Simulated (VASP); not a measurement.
# MoBr2 in VASP: a series of runs

Runs on MoBr2. Level: PBE+U. Tasks: single point.

All numbers are computed with VASP 6.6.1; they aren't measurements. Logs are shortened: lines on timing, memory, paths and dates and some standing lists are left out, and cuts for length are marked.

## (1) The cell of the first run

The cell holds a slab with vacuum, 3 atoms: a = 3.491 Å, b = 3.491 Å, c = 16.550 Å, α = 90.00°, β = 90.00°, γ = 120.00°.

## (2) Single point, PBE+U, collinear spin

INCAR

```
SYSTEM = MoBr2
ALGO = Normal
EDIFF = 1E-7
ENCUT = 520
GGA = PE
ISIF = 2
ISMEAR = -1
ISPIN = 2
LASPH = .TRUE.
LCHARG = .FALSE.
LDAU = .TRUE.
LDAUJ = 0 0
LDAUL = 2 -1
LDAUPRINT = 1
LDAUTYPE = 2
LDAUU = 1 0
LMAXMIX = 4
LORBIT = 11
LREAL = .FALSE.
LWAVE = .FALSE.
MAGMOM = 2 0 0
NBANDS = 25
NELM = 150
PREC = Accurate
SIGMA = 0.05
```

KPOINTS

```
k-points
0
G
  6 6 1
  0 0 0
```

POSCAR

```
MoBr2
1.0
    3.4907600000      0.0000000000      0.0000000000
   -1.7453800000      3.0230870000      0.0000000000
    0.0000000000      0.0000000000     16.5500000000
Mo Br
1 2
Direct
    0.0000000000      0.0000000000      0.5000000000
    0.3333333300      0.6666666700      0.6072145300
    0.3333333300      0.6666666700      0.3927854700
```

Potentials or basis: VASP PAW PBE potentials, release 64 (Mo_sv, Br).

Command:

```sh
> cat potpaw_PBE.64/Mo_sv/POTCAR potpaw_PBE.64/Br/POTCAR > POTCAR
> mpirun -np 1 vasp_std > vasp.out
```

OUTCAR:

```text
SYSTEM = MoBr2
   EDIFF = 1E-7
   ENCUT = 520
   GGA = PE
   ISIF = 2
   ISMEAR = -1
   ISPIN = 2
   LASPH = .TRUE.
   LORBIT = 11
   LREAL = .FALSE.
   NELM = 150
   PREC = Accurate

 ion  position               nearest neighbor table
   1  0.000  0.000  0.500-   2 2.69   3 2.69   2 2.69   3 2.69   2 2.69   3 2.69
   2  0.333  0.667  0.607-   1 2.69   1 2.69   1 2.69
   3  0.333  0.667  0.393-   1 2.69   1 2.69   1 2.69

  LATTYP: Found a hexagonal cell.
 ALAT       =     3.4907600000
 C/A-ratio  =     4.7410879006

  Lattice vectors:

 A1 = (   3.4907600000,   0.0000000000,   0.0000000000)
 A2 = (  -1.7453800000,   3.0230870000,   0.0000000000)
 A3 = (   0.0000000000,   0.0000000000,  16.5500000000)

Analysis of symmetry for initial positions (statically):
=====================================================================
 Subroutine PRICEL returns:
 Original cell was already a primitive cell.

 Routine SETGRP: Setting up the symmetry group for a
 hexagonal supercell.

 Subroutine GETGRP returns: Found 12 space group operations
 (whereof 12 operations were pure point group operations)
 out of a pool of 24 trial point group operations.

The static configuration has the point symmetry D_3h.

Analysis of symmetry for dynamics (positions and initial velocities):
=====================================================================
 Subroutine PRICEL returns:
 Original cell was already a primitive cell.

 Routine SETGRP: Setting up the symmetry group for a
 hexagonal supercell.

 Subroutine GETGRP returns: Found 12 space group operations
 (whereof 12 operations were pure point group operations)
 out of a pool of 24 trial point group operations.

The dynamic configuration has the point symmetry D_3h.

Analysis of structural, dynamic, and magnetic symmetry:
=====================================================================
 Subroutine PRICEL returns:
 Original cell was already a primitive cell.

 Routine SETGRP: Setting up the symmetry group for a
 hexagonal supercell.
[... 157 lines left out ...]
  o =  0.2760  v =  0.0000 -0.0000  0.0000 -1.0000  0.0000  0.0000  0.0000  0.0000  0.0000  0.0000      0.0000  0.0000  0.0000  0.0000  0.0000  0.0000  0.0000  0.0000  0.0000  0.0000
  o =  0.2760  v =  0.0000  1.0000  0.0000 -0.0000  0.0000  0.0000  0.0000  0.0000  0.0000  0.0000      0.0000  0.0000  0.0000  0.0000  0.0000  0.0000  0.0000  0.0000  0.0000  0.0000
  o =  0.3387  v =  0.0000  0.0000  0.0000  0.0000  0.0000 -0.0000 -0.0000  1.0000  0.0000  0.0000      0.0000  0.0000  0.0000  0.0000  0.0000  0.0000  0.0000  0.0000  0.0000  0.0000
  o =  0.7355  v =  0.0000  0.0000  0.0000 -0.0000 -1.0000  0.0000  0.0000  0.0000  0.0000  0.0000      0.0000  0.0000  0.0000  0.0000  0.0000  0.0000  0.0000  0.0000  0.0000  0.0000
  o =  0.7355  v =  1.0000  0.0000  0.0000  0.0000  0.0000  0.0000  0.0000  0.0000  0.0000  0.0000      0.0000  0.0000  0.0000  0.0000  0.0000  0.0000  0.0000  0.0000  0.0000  0.0000
  o =  0.8041  v =  0.0000  0.0000 -1.0000  0.0000 -0.0000  0.0000  0.0000  0.0000  0.0000  0.0000      0.0000  0.0000  0.0000  0.0000  0.0000  0.0000  0.0000  0.0000  0.0000  0.0000

 number of electron      28.0000000 magnetization       2.0002738

 Free energy of the ion-electron system (eV)
  ---------------------------------------------------
  ext. energy  EPLUGINS =         0.00000000
  ---------------------------------------------------
  free energy    TOTEN  =       -12.95829286 eV

  energy without entropy =      -12.93673415  energy(sigma->0) =      -12.94751350

 E-fermi :   0.1942     XC(G=0):  -4.6119

 val. band max:        0.1877048328   @ k =   0.3333   0.1667   0.0000
 cond. band min:       0.2702452377   @ k =   0.1667   0.1667   0.0000
 fundamental gap:      0.0825404050
 Fermi energy:         0.1942347671

 spin component 1

 k-point     1 :       0.0000    0.0000    0.0000
  band No.  band energies     occupation
      1     -61.9530      1.00000
      2     -36.2687      1.00000
      3     -35.9772      1.00000
      4     -35.9772      1.00000
      5     -17.3254      1.00000
      6     -16.8836      1.00000
[... 185 lines left out ...]
     24       8.3083      0.00000
     25       8.7366      0.00000
 Fermi energy:         0.1942347671

 spin component 2

 k-point     1 :       0.0000    0.0000    0.0000
  band No.  band energies     occupation
      1     -60.7916      1.00000
      2     -35.2128      1.00000
      3     -34.5927      1.00000
      4     -34.5927      1.00000
      5     -17.2662      1.00000
      6     -16.8368      1.00000
[... 185 lines left out ...]
     24       8.5178      0.00000
     25       8.8272      0.00000

------------------------ aborting loop because EDIFF is reached ----------------------------------------

  FORCE on cell =-STRESS in cart. coord.  units (eV):
  Direction    XX          YY          ZZ          XY          YZ          ZX
  --------------------------------------------------------------------------------------
  -------------------------------------------------------------------------------------
  Total        0.4726013      0.4726013     -0.4925369      0.0000000      0.0000000      0.0000000
  in kB        4.3354766      4.3354770     -4.5183585      0.0000000      0.0000000      0.0000000
  external PRESSURE =       1.3841984 kB  Pullay stress =       0.0000000 kB

 VOLUME and BASIS-vectors are now :
 -----------------------------------------------------------------------------
  energy-cutoff  :      520.00
  volume of cell :      174.65
      direct lattice vectors                 reciprocal lattice vectors
     3.490760000  0.000000000  0.000000000     0.286470568  0.165393851  0.000000000
    -1.745380000  3.023087000  0.000000000     0.000000000  0.330787701  0.000000000
     0.000000000  0.000000000 16.550000000     0.000000000  0.000000000  0.060422961

 POSITION                                       TOTAL-FORCE (eV/Angst)
 -----------------------------------------------------------------------------------
      0.00000      0.00000      8.27500         0.000000     -0.000000      0.000000
     -0.00000      2.01539     10.04940        -0.000000      0.000000     -0.135925
     -0.00000      2.01539      6.50060        -0.000000     -0.000000      0.135925
 -----------------------------------------------------------------------------------
    total drift:                                0.000021     -0.000010     -0.000000

  FREE ENERGIE OF THE ION-ELECTRON SYSTEM (eV)
  ---------------------------------------------------
  free  energy   TOTEN  =       -12.9582928588 eV

  energy  without entropy=      -12.9367341483  energy(sigma->0) =      -12.94751350

 total charge

# of ion       s       p       d       tot
------------------------------------------
    1        2.183   6.089   3.879  12.152
    2        1.615   3.212   0.044   4.872
    3        1.615   3.212   0.044   4.872
--------------------------------------------------
tot          5.414  12.513   3.968  21.895

 magnetization (x)

# of ion       s       p       d       tot
------------------------------------------
    1        0.013   0.011   1.724   1.748
    2        0.004   0.025   0.008   0.036
    3        0.004   0.025   0.008   0.036
--------------------------------------------------
tot          0.021   0.060   1.739   1.821
```

OSZICAR:

```text
N       E                     dE             d eps       ncg     rms          rms(c)
DAV:   1     0.170830453188E+03    0.17083E+03   -0.14013E+04   884   0.902E+02
DAV:   2     0.489441487783E+00   -0.17034E+03   -0.16140E+03   901   0.210E+02
[... 17 lines left out ...]
DAV:  20    -0.129582727195E+02   -0.23172E-04   -0.42956E-07   723   0.293E-03    0.106E-03
DAV:  21    -0.129582849282E+02   -0.12209E-04   -0.21186E-07   714   0.168E-03    0.652E-04
DAV:  22    -0.129582910752E+02   -0.61470E-05   -0.11691E-07   682   0.109E-03    0.440E-04
DAV:  23    -0.129582925993E+02   -0.15241E-05   -0.26786E-08   657   0.544E-04    0.169E-04
DAV:  24    -0.129582928299E+02   -0.23054E-06   -0.44534E-09   594   0.255E-04    0.811E-05
DAV:  25    -0.129582928588E+02   -0.28904E-07   -0.80793E-10   603   0.110E-04
   1 F= -.12958293E+02 E0= -.12947514E+02  d E =-.215587E-01  mag=     2.0003
```

stdout:

```text
POSCAR found type information on POSCAR MoBr
 POSCAR found :  2 types and       3 ions
 scaLAPACK will be used
 LDA part: xc-table for (Slater+PW92), standard interpolation
 POSCAR, INCAR and KPOINTS ok, starting setup
 FFT: planning ... GRIDC
 FFT: planning ... GRID_SOFT
 FFT: planning ... GRID
 WAVECAR not read
 entering main loop
```

It took 2.6 min on 1 thread of Intel Xeon Platinum 8259CL at 2.50GHz (Skylake/Cascade Lake), shared host; peak memory 0.39 GiB.

Results:

```yaml
Free_energy: -12.9583 eV
Largest_force: 0.136 eV/Å
Band_gap_on_the_k_mesh: zero (filled and empty bands overlap)
Net_moment: 2.00 μB per cell
Site_moments: Mo +1.75; Br +0.04 μB
Valence_electrons_inside_the_program's_atomic_spheres: Mo 12.15; Br 4.87
```

Forces in eV/Å, atoms in the order of the input:
```
Mo   0.000  0.000  0.000
Br   0.000  0.000 -0.136
Br   0.000  0.000  0.136
```

Eigenvalues of the final occupation matrices:
| site | spin | trace | eigenvalues |
| --- | --- | --- | --- |
| site 1 d | 1 | 2.83 | 0.28 0.28 0.74 0.74 0.80 |
| site 1 d | 2 | 1.09 | 0.16 0.16 0.22 0.22 0.34 |

## (3) Single point, PBE+U, collinear spin

This run uses another cell than the first one.

INCAR

```
ALGO     = Normal         # electronic algorithm
EDIFF    = 1E-7           # SCF threshold, eV
ENCUT    = 520            # plane-wave cutoff, eV
GGA      = PE             # functional
ISIF     = 2              # what is computed and relaxed
ISMEAR   = -1             # smearing method
ISPIN    = 2              # spin polarisation
LASPH    = T              # aspherical terms in the spheres
LCHARG   = T              # write CHGCAR
LDAU     = T              # DFT+U
LDAUJ    = 0 0          
LDAUL    = 2 -1           # shell
LDAUPRINT= 1            
LDAUTYPE = 2            
LDAUU    = 1 0            # U, eV
LELF     = T              # ELF
LMAXMIX  = 4              # l up to which the mixer works
LORBIT   = 11             # projections on sites
LREAL    = F              # projectors in reciprocal space
LVHAR    = T            
LWAVE    = F              # write WAVECAR
MAGMOM   = 2 0 0          # initial moments
NBANDS   = 25             # bands
NELM     = 150            # most SCF steps
PREC     = Accurate       # precision mode
SIGMA    = 0.05           # smearing width, eV
```

KPOINTS

```
k-points
0
Gamma
  6 6 1
```

POSCAR

```
MoBr2
1.0
    3.5571978610      0.0000000000      0.0000000000
   -1.7785989305      3.0806237139      0.0000000000
    0.0000000000      0.0000000000     16.5500000000
Mo Br
1 2
Direct
    0.0000000000      0.0000000000      0.5000000000
    0.3333333333      0.6666666667      0.6041745883
    0.3333333333      0.6666666667      0.3958254117
```

Potentials or basis: VASP PAW PBE potentials, release 64 (Mo_sv, Br).

Command:

```sh
> cat potpaw_PBE.64/Mo_sv/POTCAR potpaw_PBE.64/Br/POTCAR > POTCAR
> mpirun -np 1 vasp_std > vasp.out
```

Wall time 3.1 min (1 thread of Intel Xeon Platinum 8259CL at 2.50GHz (Skylake/Cascade Lake), shared host); peak memory 0.39 GiB.

It converged, with:

- Free energy: -12.9714 eV
- Largest force: 0.043 eV/Å
- Band gap on the k mesh: zero (filled and empty bands overlap)
- Net moment: 2.00 μB per cell
- Site moments: Mo +1.76; Br +0.03 μB
- Valence electrons inside the program's atomic spheres: Mo 12.16; Br 4.87

Forces on the atoms (eV/Å):
```
Mo   0.000  0.000  0.000
Br   0.000  0.000  0.043
Br   0.000  0.000 -0.043
```

Levels at points of the mesh, in eV from the Fermi level:
Spin up:
```
           k point  band 13  band 14  band 15  band 16  band 17  band 18
(0.00, 0.00, 0.00)    -2.14    -0.44    -0.44    -0.01    -0.01     1.77
(0.50, 0.00, 0.00)    -2.40    -0.30    -0.24     0.82     1.02     3.35
```
Spin down:
| k point | band 11 | band 12 | band 13 | band 14 | band 15 | band 16 |
| --- | --- | --- | --- | --- | --- | --- |
| (0.00, 0.00, 0.00) | -3.54 | -3.54 | -0.69 | 0.81 | 0.81 | 0.96 |
| (0.50, 0.00, 0.00) | -4.33 | -3.96 | -1.16 | 1.55 | 1.57 | 1.77 |

Eigenvalues of the final occupation matrices:
| site | spin | trace | eigenvalues |
| --- | --- | --- | --- |
| site 1 d | 1 | 2.84 | 0.25 0.25 0.76 0.76 0.82 |
| site 1 d | 2 | 1.09 | 0.16 0.16 0.21 0.21 0.35 |
